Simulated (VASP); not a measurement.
Computed with AM05 GGA, VASP's PBE PAW potentials (set 64) (plane waves; VASP 6.6.1).

The input files of a VASP run:

**POSCAR**
```
Mg2Ge
1
    0.0000000000     3.1831267576     3.1831267576
    3.1831267576     0.0000000000     3.1831267576
    3.1831267576     3.1831267576     0.0000000000
Mg Ge
2 1
Direct
  0.2500000000   0.2500000000   0.2500000000
  0.7500000000   0.7500000000   0.7500000000
  0.0000000000   0.0000000000   0.0000000000
```

### INCAR
```
# general
SYSTEM   =  Mg2Ge
PREC     =  Accurate
ENCUT    =  520   # plane-wave cut-off (eV)
LREAL    =  F
LASPH    =  T
ICHARG   =  11   # fixed density

# electronic loop
EDIFF    =  1E-7   # SCF stop (eV)
NELM     =  100   # most electronic steps
ALGO     =  Normal
LMAXMIX  =  4

# smearing
ISMEAR   =  0   # Gaussian
SIGMA    =  0.05   # width (eV)

# functional
GGA      =  AM

# output
LWAVE    =  F
LCHARG   =  F
LORBIT   =  11   # lm-projected
```

KPOINTS:
```
k-points along high-symmetry lines
15
Line-mode
Reciprocal
  0.000000   0.000000   0.000000 ! GAMMA
  0.500000   0.000000   0.500000 ! X

  0.500000   0.000000   0.500000 ! X
  0.625000   0.250000   0.625000 ! U

  0.375000   0.375000   0.750000 ! K
  0.000000   0.000000   0.000000 ! GAMMA

  0.000000   0.000000   0.000000 ! GAMMA
  0.500000   0.500000   0.500000 ! L

  0.500000   0.500000   0.500000 ! L
  0.500000   0.250000   0.750000 ! W

  0.500000   0.250000   0.750000 ! W
  0.500000   0.000000   0.500000 ! X
```

POTCAR, in this order: Mg Ge_d (PBE.64 set). Program: vasp_std. Read from the step before: CHGCAR.

The resulting files:

File OUTCAR:
```
 ion  position               nearest neighbor table
   1  0.250  0.250  0.250-   3 2.76   3 2.76   3 2.76   3 2.76   2 3.18   2 3.18   2 3.18   2 3.18
                             2 3.18   2 3.18
   2  0.750  0.750  0.750-   3 2.76   3 2.76   3 2.76   3 2.76   1 3.18   1 3.18   1 3.18   1 3.18
                             1 3.18   1 3.18
   3  0.000  0.000  0.000-   2 2.76   2 2.76   2 2.76   1 2.76   2 2.76   1 2.76   1 2.76   1 2.76
  LATTYP: Found a face centered cubic cell.
 ALAT       =     6.3662535152
 Subroutine PRICEL returns:
 Original cell was already a primitive cell.
 Subroutine GETGRP returns: Found 48 space group operations
The static configuration has the point symmetry O_h .
The dynamic configuration has the point symmetry O_h .
 Subroutine INISYM returns: Found 48 space group operations
   k-points           NKPTS =     90   k-points in BZ     NKDIM =     90   number of bands    NBANDS=     13
   number of dos      NEDOS =    301   number of ions     NIONS =      3
   total plane-waves  NPLWV =  46656
   dimension x,y,z NGX =    36 NGY =   36 NGZ =   36
   dimension x,y,z NGXF=    72 NGYF=   72 NGZF=   72
   ions per type =               2   1
   PREC   = accura    normal or accurate (medium, high low for compatibility)
   ISTART =      0    job   : 0-new  1-cont  2-samecut
   ICHARG =     11    charge: 1-file 2-atom 10-const
   ISPIN  =      1    spin polarized calculation?
   LNONCOLLINEAR =      F non collinear calculations
...
```

File OSZICAR:
```
       N       E                     dE             d eps       ncg     rms          rms(c)
DAV:   1     0.785007763738E+02    0.78501E+02   -0.90269E+03  2410   0.231E+03
DAV:   2     0.200213387405E+01   -0.76499E+02   -0.73779E+02  2415   0.420E+02
DAV:   3    -0.716964309551E+01   -0.91718E+01   -0.89259E+01  2935   0.962E+01
DAV:   4    -0.742526896544E+01   -0.25563E+00   -0.25439E+00  2765   0.168E+01
DAV:   5    -0.743120000308E+01   -0.59310E-02   -0.59305E-02  3024   0.272E+00
DAV:   6    -0.743140438717E+01   -0.20438E-03   -0.20438E-03  2751   0.420E-01
DAV:   7    -0.743141650041E+01   -0.12113E-04   -0.12113E-04  3388   0.967E-02
DAV:   8    -0.743141680547E+01   -0.30506E-06   -0.30543E-06  2720   0.117E-02
DAV:   9    -0.743141681920E+01   -0.13729E-07   -0.13419E-07  2158   0.236E-03
   1 F= -.74314168E+01 E0= -.74300237E+01  d E =-.278617E-02
```

File OUTCAR:
```
 val. band max:        3.5368651523   @ k =   0.0000   0.0000   0.0000

 cond. band min:       3.6060400616   @ k =   0.5000   0.0000   0.5000



 k-point     1 :       0.0000    0.0000    0.0000
  band No.  band energies     occupation
      1     -20.1869      2.00000
      2     -20.1869      2.00000
      3     -20.1869      2.00000
      4     -20.1686      2.00000
      5     -20.1686      2.00000
      6      -6.2484      2.00000
      7       3.5369      1.80951
      8       3.5369      1.80945
      9       3.5369      1.80945
     10       4.5804      0.00000
     11       6.3537      0.00000
     12       6.3537      0.00000
     13       6.3537      0.00000

 k-point     2 :       0.0357    0.0000    0.0357
  band No.  band energies     occupation
      1     -20.1869      2.00000
      2     -20.1869      2.00000
      3     -20.1869      2.00000
      4     -20.1686      2.00000
      5     -20.1685      2.00000
      6      -6.2340      2.00000
      7       3.3307      2.00000
      8       3.4822      1.99570
      9       3.4822      1.99570
     10       4.7983      0.00000
     11       6.2968      0.00000
     12       6.4313      0.00000
     13       6.4313      0.00000

 k-point     3 :       0.0714    0.0000    0.0714
  band No.  band energies     occupation
      1     -20.1870      2.00000
      2     -20.1868      2.00000
      3     -20.1868      2.00000
      4     -20.1686      2.00000
      5     -20.1685      2.00000
      6      -6.1909      2.00000
      7       2.9294      2.00000
      8       3.3351      2.00000
      9       3.3351      2.00000
     10       5.2278      0.00000
     11       6.1420      0.00000
     12       6.6467      0.00000
     13       6.6467      0.00000

 k-point     4 :       0.1071    0.0000    0.1071
  band No.  band energies     occupation
      1     -20.1870      2.00000
      2     -20.1866      2.00000
      3     -20.1866      2.00000
      4     -20.1686      2.00000
...
```

The density is held fixed in this step, so its total energy and stress have no physical meaning.

The compound is Mg2Ge in the antifluorite structure. It was relaxed first.
